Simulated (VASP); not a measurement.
# KClO2: single point with PBE

The system is KClO2.

```
K Cl O
1.0
     3.07230   -3.18990    0.00000
     3.07230    3.18990    0.00000
     0.00000    0.00000    7.37550
K Cl O
2 2 4
Cartesian
  0.0000 0.0000 3.6877
  0.0000 0.0000 0.0000
  3.0723 0.2003 5.5316
  3.0723 -0.2003 1.8439
  4.3399 -1.1184 1.8439
  1.8047 1.1184 5.5316
  4.3399 1.1184 5.5316
  1.8047 -1.1184 1.8439
```

* Program: VASP 6.6.1
* Task: single point
* Functional: PBE
* Potentials or basis: VASP PAW PBE potentials, release 64 (K_sv, Cl, O)
* Cutoff: 520 eV
* k mesh: 6 × 6 × 4
* Occupations: fermi-dirac, width 0.05 eV
* Spin: no spin polarisation
* Further INCAR settings: ALGO = Normal; EDIFF = 1e-07; NBANDS = 38

```
Pressure               : 2.7 GPa
Largest force          : 0.648 eV/Å
Band gap on the k mesh : 2.31 eV, indirect (least direct gap 3.03 eV)
```

Forces on the atoms (eV/Å):
```
K    0.000  0.000  0.000
K    0.000  0.000  0.000
Cl   0.000 -0.648  0.000
Cl   0.000  0.648  0.000
O    0.517 -0.317  0.000
O   -0.517  0.317  0.000
O    0.517  0.317  0.000
O   -0.517 -0.317  0.000
```

Stress tensor (GPa, compression positive):
```
4.18 0.00 0.00
0.00 2.74 0.00
0.00 0.00 1.23
```

Levels at points of the mesh, in eV from the valence-band top:
```tsv
k point	band 24	band 25	band 26	band 27	band 28	band 29	band 30	band 31	band 32	band 33
(0.00, 0.00, 0.00)	-3.04	-2.82	-2.81	-0.48	0.00	3.29	4.58	4.87	5.01	5.17
(0.50, 0.00, 0.00)	-2.96	-2.92	-2.73	-0.55	-0.46	2.57	3.02	4.27	4.46	6.13
(0.50, 0.50, 0.00)	-3.00	-2.55	-2.46	-0.87	-0.76	2.31	2.46	2.50	2.52	5.06
(0.00, 0.00, 0.50)	-2.98	-2.92	-2.92	-0.25	-0.25	3.98	3.98	4.93	4.93	5.48
(0.50, 0.00, 0.50)	-3.07	-2.83	-2.83	-0.56	-0.56	2.83	2.83	4.43	4.43	6.55
(0.50, 0.50, 0.50)	-3.13	-2.50	-2.50	-0.86	-0.86	2.42	2.42	2.51	2.51	6.20
```

Run time: 3 min on 1 thread of Intel(R) Xeon(R) Platinum 8259CL CPU @ 2.50GHz (Skylake/Cascade Lake) (shared host), peak memory 0.35 GiB.

A k mesh can miss the band edges.
